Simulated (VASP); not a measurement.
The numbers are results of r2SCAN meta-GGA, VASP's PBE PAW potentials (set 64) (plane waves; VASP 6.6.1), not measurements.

Input for VASP

**KPOINTS**
```
Automatic mesh
0
Gamma
8 8 1
0 0 0
```

**POSCAR**
```
Ir(210) slab
1
    4.7176502659     0.0000000000     0.0000000000
    3.1451005116     3.5163287559     0.0000000000
    0.0000000000     0.0000000000    25.3825166627
Ir
12
Direct
  0.3496650554   0.3496650554   0.3174434672
  0.6516671002   0.6516671002   0.3473985672
  0.9505183454   0.9505183454   0.3789487791
  0.2486493440   0.2486493440   0.4141484034
  0.5477126511   0.5477126511   0.4489104755
  0.8495869862   0.8495869862   0.4831898781
  0.1504130138   0.1504130138   0.5168101219
  0.4522873489   0.4522873489   0.5510895245
  0.7513506560   0.7513506560   0.5858515966
  0.0494816546   0.0494816546   0.6210512209
  0.3483328998   0.3483328998   0.6526014328
  0.6503349446   0.6503349446   0.6825565328
```

INCAR:
```
SYSTEM = Ir(210) slab
PREC = Normal; ENCUT = 400; LREAL = .FALSE.
LASPH = .TRUE.
EDIFF = 1E-6; NELM = 100; NELMIN = 4
ALGO = Normal; LMAXMIX = 6; LMIXTAU = .TRUE.
ISMEAR = 1; SIGMA = 0.1
METAGGA = R2SCAN
LWAVE = .FALSE.; LCHARG = .FALSE.; LORBIT = 11
LVHAR = .TRUE.
DIPOL = 0.5 0.5 0.5
LDIPOL = .TRUE.; IDIPOL = 3
```

POTCAR, in this order: Ir (PBE.64 set). Program: vasp_std. Read from the step before: WAVECAR.

Output

File OSZICAR:
```
       N       E                     dE             d eps       ncg     rms          rms(c)
DAV:   1    -0.621494122940E+03   -0.62149E+03   -0.14480E-04  4176   0.718E-02    0.534E-02
DAV:   2    -0.621494737904E+03   -0.61496E-03   -0.29252E-03  5152   0.399E-01    0.280E-01
DAV:   3    -0.621494088867E+03    0.64904E-03   -0.18361E-03  5192   0.327E-01    0.141E-02
DAV:   4    -0.621494097100E+03   -0.82323E-05   -0.43622E-05  3344   0.301E-02    0.373E-03
DAV:   5    -0.621494102138E+03   -0.50385E-05   -0.60592E-06  2840   0.171E-02    0.223E-03
DAV:   6    -0.621494102890E+03   -0.75230E-06   -0.85658E-07  1848   0.824E-03
   1 F= -.62149410E+03 E0= -.62149179E+03  d E =-.694596E-02
```

### OUTCAR
```
------------------------ aborting loop because EDIFF is reached ----------------------------------------
  FORCE on cell =-STRESS in cart. coord.  units (eV):
  Direction    XX          YY          ZZ          XY          YZ          ZX
  --------------------------------------------------------------------------------------
  Total      -10.7997632     -9.5007522     -6.3427419     -0.7261696     -0.1620296     -0.3623029
  in kB      -41.0936694    -36.1508638    -24.1344679     -2.7631137     -0.6165311     -1.3785818
  external PRESSURE =     -33.7930004 kB  Pullay stress =       0.0000000 kB
  volume of cell :      421.07
      direct lattice vectors                 reciprocal lattice vectors
     4.717650266  0.000000000  0.000000000     0.211969931 -0.189591697  0.000000000
     3.145100512  3.516328756  0.000000000     0.000000000  0.284387516  0.000000000
     0.000000000  0.000000000 25.382516663     0.000000000  0.000000000  0.039397197
 POSITION                                       TOTAL-FORCE (eV/Angst)
 -----------------------------------------------------------------------------------
      2.74933      1.22954      8.05751         0.082176      0.036750      0.505001
      5.12390      2.29148      8.81785        -0.092038     -0.041161      0.234279
      7.47369      3.34233      9.61867         0.237084      0.106027     -0.317278
      1.95507      0.87433     10.51213        -0.207195     -0.092661      0.323804
      4.30653      1.92594     11.39448        -0.094228     -0.042140      0.196295
      6.68009      2.98743     12.26458         0.006410      0.002867     -0.148679
      1.18266      0.52890     13.11794        -0.006410     -0.002867      0.148679
      3.55622      1.59039     13.98804         0.094228      0.042140     -0.196295
      5.90768      2.64200     14.87039         0.207195      0.092661     -0.323804
      0.38906      0.17399     15.76384        -0.237084     -0.106027      0.317278
      2.73885      1.22485     16.56467         0.092038      0.041161     -0.234279
      5.11342      2.28679     17.32500        -0.082176     -0.036750     -0.505001
 -----------------------------------------------------------------------------------
    total drift:                                0.000000     -0.000000      0.000000
  FREE ENERGIE OF THE ION-ELECTRON SYSTEM (eV)
  ---------------------------------------------------
  free  energy   TOTEN  =      -621.4941028903 eV

  energy  without entropy=     -621.4871569295  energy(sigma->0) =     -621.49178757

 total charge

# of ion       s       p       d       tot
------------------------------------------
    1        0.657   0.394   7.007   8.058
    2        0.671   0.601   6.895   8.167
    3        0.675   0.684   6.941   8.300
    4        0.674   0.724   6.941   8.339
    5        0.667   0.711   6.943   8.321
    6        0.665   0.713   6.943   8.321
    7        0.665   0.713   6.943   8.321
    8        0.667   0.711   6.943   8.321
    9        0.674   0.724   6.941   8.339
   10        0.675   0.684   6.941   8.300
   11        0.671   0.601   6.895   8.167
   12        0.657   0.394   7.007   8.058
--------------------------------------------------
tot          8.018   7.654  83.339  99.011
```
(Selected blocks of OUTCAR.)

This is a static run at fixed atoms, and its electronic loop converged. The slab's geometry is not relaxed at this level: forces of up to 0.51 eV/Å remain.

The cell is a thin slab with vacuum, built from Ir (fcc): (210) face.
